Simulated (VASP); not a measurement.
# A slab model of KNbO3 (001), KO below and NbO2 above, 3 units, part 2 of 2

Wanted: how KNbO3 (001), KO below and NbO2 above, 3 units relaxes, and what it costs to take an electron out.

VASP 6.6.1; PBE; plane waves and PAW (K_pv, O, Nb_pv).

So far. Step 3 (Going on with the relaxation): The run ended after 30 ionic steps, 0.003 eV below its first step, once the forces on the free atoms met EDIFFG = -0.03. Step 4 (Potential and states of the slab): The vacuum level lies 5.65 eV above the highest filled level at the upper face; the two faces differ by 2.91 eV, the step that the slab's dipole of 0.260 e·Å makes.

**5. The slab in a field, field -0.1**

A field across the slab, with the atoms held, gives the electronic response: the dipole changes linearly with the field, and the energy has a linear term from the slab's own dipole and a quadratic one from its polarisability.

Contents of INCAR:

```
SYSTEM = KNbO3
PREC = Normal
ENCUT = 400
EDIFF = 1E-06
NELM = 120
ISMEAR = -1
SIGMA = 0.03
LREAL = Auto
ALGO = Fast
GGA = PE
NBANDS = 69
LASPH = .TRUE.
LORBIT = 11
LWAVE = .FALSE.
LCHARG = .FALSE.
KPAR = 4
IDIPOL = 3
LDIPOL = .TRUE.
DIPOL = 0.5 0.5 0.507
EFIELD = -0.1
LVHAR = .TRUE.
```

Contents of POSCAR:

```
KNbO3
1.0
    4.0200000000      0.0000000000      0.0000000000
    0.0000000000      4.0200000000      0.0000000000
    0.0000000000      0.0000000000     28.0500000000
K O Nb
3 9 3
Direct
    0.0000000000      0.0000000000      0.3077933779
    0.0000000000      0.0000000000      0.4591704643
    0.0000000000      0.0000000000      0.6120594734
    0.5000000000      0.5000000000      0.3137621758
    0.0000000000      0.5000000000      0.3869910783
    0.5000000000      0.0000000000      0.3869910783
    0.5000000000      0.5000000000      0.4656613163
    0.0000000000      0.5000000000      0.5395336743
    0.5000000000      0.0000000000      0.5395336743
    0.5000000000      0.5000000000      0.6169336496
    0.0000000000      0.5000000000      0.6924523959
    0.5000000000      0.0000000000      0.6924523959
    0.5000000000      0.5000000000      0.3796886016
    0.5000000000      0.5000000000      0.5318768215
    0.5000000000      0.5000000000      0.6825864537
```

Contents of KPOINTS:

```
Automatic mesh
0
Gamma
8 8 1
0 0 0
```

Potentials, in the order of the species: K_pv, O and Nb_pv (PBE family, release 64).

Launch:

```
$ mpirun -np 4 vasp_std
```

Run time: 53 s. Hardware: 4 MPI ranks of Intel Xeon 6975P-C (Granite Rapids), shared host; peak memory 1.4 GiB.

This step gave:

- free energy (TOTEN): -113.6280 eV
- Fermi energy: -1.551 eV
- dipole moment: 0, 0, 0.1697 e·Å
- gap on the k-mesh: 0.4857 eV
- least direct gap on the k-mesh: 1.347 eV

The planar average of the electrostatic potential oscillates, so the rows of the table below give means over windows of 1 Å about each position, cut where the curve ends. Its maxima inside the range that stand out by 2 % of the span (Å: eV): 8.1: 2.29, 9.4: 1.10, 12.3: 3.04, 13.7: 1.63, 16.6: 3.20, 17.9: 1.85, 27.7: 6.15. Its minima: 0.5: 1.53, 8.8: -0.897, 10.8: -9.79, 13.1: -0.171, 15.1: -9.42, 17.3: 0.0405, 19.3: -8.53.

Zero at the Fermi level. Planar average of the electrostatic potential against height; means over each step:

height (Å), planar average of the electrostatic potential (eV) and a bar from the least value:
```
        0       2.76 #######################
        1       1.58 ####################
        2       1.68 ####################
        3       1.78 ####################
        4       1.88 #####################
        5       1.98 #####################
        6       2.07 #####################
        7       2.05 #####################
        8       1.84 ####################
        9      -0.12 ################
       10      -1.92 ############
       11      -6.98 #
       12       2.00 #####################
       13       0.66 ##################
       14       0.16 #################
       15      -7.25 
       16       0.68 ##################
       17       1.43 ####################
       18       0.88 ##################
       19      -5.00 #####
       20      -0.63 ###############
       21       5.19 ############################
       22       5.56 #############################
       23       5.68 #############################
       24       5.78 #############################
       25       5.88 ##############################
       26       5.98 ##############################
       27       6.08 ##############################
```

Force by atom:

```
atom  x (eV/Å)  y (eV/Å)  z (eV/Å)   size
  K1     0.000     0.000     0.033  0.033
  K2     0.000     0.000     0.029  0.029
  K3     0.000     0.000     0.046  0.046
  O4     0.000     0.000    -0.109  0.109
  O5     0.000     0.000    -0.024  0.024
  O6     0.000     0.000    -0.024  0.024
  O7     0.000     0.000    -0.113  0.113
  O8     0.000     0.000    -0.029  0.029
  O9     0.000     0.000    -0.029  0.029
 O10     0.000     0.000    -0.081  0.081
 O11     0.000     0.000    -0.021  0.021
 O12     0.000     0.000    -0.021  0.021
Nb13     0.000     0.000     0.118  0.118
Nb14     0.000     0.000     0.128  0.128
Nb15     0.000     0.000     0.098  0.098
```

Energy at zero smearing: -113.62799 eV.

**6. The slab in a field, field 0.1**

INCAR: that of step 5 with these lines changed.

```diff
@@ -19,3 +19,3 @@
 DIPOL = 0.5 0.5 0.507
-EFIELD = -0.1
+EFIELD = 0.1
 LVHAR = .TRUE.
```

POSCAR is that of step 5.

KPOINTS is that of step 5.

Launch:

```
$ mpirun -np 4 vasp_std
```

Run time: 56 s. Hardware: 4 MPI ranks; peak memory 1.4 GiB; 3.7 min of CPU time.

Numbers from this step:

- electronic cycles: 30
- free energy (TOTEN): -113.6800 eV
- Fermi energy: -1.586 eV
- dipole moment: 0, 0, 0.3504 e·Å
- gap on the k-mesh: 0.8809 eV
- least direct gap on the k-mesh: 1.740 eV

The planar average of the electrostatic potential oscillates, so the rows of the table below give means over windows of 1 Å about each position, cut where the curve ends. Its maxima inside the range that stand out by 2 % of the span (Å: eV): 8.0: 2.60, 9.4: 1.34, 12.3: 3.14, 13.7: 1.67, 16.6: 3.10, 17.9: 1.71, 21.6: 5.06. Its minima: 7.5: 2.29, 8.8: -0.638, 10.8: -9.59, 13.1: -0.105, 15.1: -9.42, 17.3: -0.0852, 19.3: -8.72.

Zero at the Fermi level. Planar average of the electrostatic potential against height; means over each step:

height (Å), planar average of the electrostatic potential (eV) and a bar from the least value:
```
        0       3.60 ##########################
        1       3.23 ##########################
        2       3.13 #########################
        3       3.03 #########################
        4       2.93 #########################
        5       2.83 #########################
        6       2.72 ########################
        7       2.51 ########################
        8       2.15 #######################
        9       0.13 ##################
       10      -1.71 ##############
       11      -6.79 #
       12       2.13 #######################
       13       0.73 ###################
       14       0.20 ##################
       15      -7.24 
       16       0.64 ###################
       17       1.32 #####################
       18       0.73 ###################
       19      -5.18 #####
       20      -0.85 ################
       21       4.84 ##############################
       22       5.03 ##############################
       23       4.95 ##############################
       24       4.85 ##############################
       25       4.75 #############################
       26       4.65 #############################
       27       4.55 #############################
```

Force by atom:

```
atom  x (eV/Å)  y (eV/Å)  z (eV/Å)   size
  K1     0.000     0.000    -0.045  0.045
  K2     0.000     0.000    -0.027  0.027
  K3     0.000     0.000    -0.011  0.011
  O4     0.000     0.000     0.065  0.065
  O5     0.000     0.000     0.034  0.034
  O6     0.000     0.000     0.034  0.034
  O7     0.000     0.000     0.088  0.088
  O8     0.000     0.000     0.030  0.030
  O9     0.000     0.000     0.030  0.030
 O10     0.000     0.000     0.106  0.106
 O11     0.000     0.000     0.040  0.040
 O12     0.000     0.000     0.040  0.040
Nb13     0.000     0.000    -0.140  0.140
Nb14     0.000     0.000    -0.135  0.135
Nb15     0.000     0.000    -0.108  0.108
```

Energy at zero smearing: -113.67999 eV.

**7. Putting the energies together**

This step: slab, PBE; plane waves and PAW (VASP 6.6.1).

This step runs nothing: it gathers the runs above.

This step gave:

```yaml
polarisability_per_area_of_the_slab_or_monolayer: 0.8048 Å
ionisation_potential_at_the_upper_face: 5.655 eV
```

VASP counts both for electrons: a positive EFIELD is a field along -c, and a positive dipole, in electrons times A, points along -c. Field, by row:

```
EFIELD (eV/Å)  dipole along z (e Å)  energy change (eV)
         -0.1                0.1697             0.02149
            0                0.2601                   0
          0.1                0.3504            -0.03052
```

The polarisability is the slope of the dipole against the field, as a volume for each unit of area.

**8. Slab, bad settings**

This step: PBE; plane waves and PAW (K_pv, O, Nb_pv) (VASP 6.6.1).

As a lesson, the run is repeated with a fault in its input.

INCAR: that of step 6 with these lines changed.

```diff
@@ -4,3 +4,3 @@
 EDIFF = 1E-06
-NELM = 120
+NELM = 94
 ISMEAR = -1
@@ -19,3 +19,4 @@
 DIPOL = 0.5 0.5 0.507
-EFIELD = 0.1
 LVHAR = .TRUE.
+LVACPOTAV = .TRUE.
+ICHARG = 12
```

POSCAR is that of step 6.

KPOINTS is that of step 6.

Launch:

```
$ mpirun -np 4 vasp_std
```

Run time: 24 s. Hardware: 4 MPI ranks; peak memory 1.3 GiB; 94 s of CPU time.

The fault in the input: density file missing or never updated. The run ended without an error; the comparison shows what it cost.

Against the run that it repeats, NBANDS also differs.

The two runs compared:

```
                    quantity  this run  the run it repeats  difference
energy at zero smearing (eV)   -142.72             -113.65       -29.1
    free energy (TOTEN) (eV)   -142.72             -113.65       -29.1
           Fermi energy (eV)   -6.3902             -1.5666       -4.82
      gap on the k-mesh (eV)    5.7297             0.68410        5.05
           electronic cycles        11                  29         -18
```

One result that differs is the gap on the k-mesh, 5.73 eV against 0.684 eV.

The energy is off by more than 1 eV an atom and means nothing for this system.

**9. What came out**

| Quantity | Value |
| --- | --- |
| ionisation potential of the clean slab | 5.65 eV |
| polarisability per area of the slab or monolayer | 0.805 Å |

**Reading.** The ionisation potential is 5.65 eV at the upper face and 2.74 eV at the lower. The atom that ends on top (O) moved outwards by 0.37 Å, counted from the mean of all atoms. Semilocal band edges put the ionisation potential too low and the gap too small. The cell in the plane was kept as given and was not relaxed here. The slab has a gap, so the level below the vacuum is counted from the highest filled level.

[Lines on the potential files, build, host, timing and source positions are cut from VASP's logs without a mark.]

[Logs are printed without paths, hosts, clocks, repeated set-up lines and the standing remarks that a program may print on its own settings, such as how far it seeks lower states.]

[Hosts, paths, dates, database ids (printed as entryN), source tags and the programs' standing remarks are cut or masked in the printed files.]

[Runs that stopped without an error message from VASP are left out.]

[In band tables of VASP the shares of atoms and orbitals are scaled to a sum of 1 inside the atoms' spheres.]
